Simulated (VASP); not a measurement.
Data:

```xyz
4
Lattice="1.7188 0.9924 6.1606 -1.7188 0.9924 6.1606 0.0000 -1.9848 6.1606" Properties=species:S:1:pos:R:3 pbc="T T T"
K      0.0000     0.0000    18.4818
Y      0.0000     0.0000     9.2409
O      0.0000     0.0000     4.2259
O      0.0000     0.0000    14.2558
```

These are PBEsol GGA, VASP's PBE PAW potentials (set 64) (plane waves; VASP) values and carry that method's errors. Numerical set-up: 520 eV cut-off, 8×8×8 Γ-centred mesh, tetrahedra with Blöchl corrections, potentials K_sv Y_sv O.

Question: What does the run give for the energy per atom (σ→0), band gap (on the k-mesh) with the smallest direct gap where there is one?

Answer: 
| Quantity | Result |
|---|---|
| band gap (on the k-mesh) | 3.97 eV |
| smallest direct gap (on the k-mesh) | 4.21 eV |
| energy per atom (σ→0) | -7.428 eV/atom |

Total energies compare only between runs with the same potentials, cut-off and functional.

The structure comes from a computed database's KYO2 entry (R-3m); how it stands against other phases isn't given here. It was relaxed first.
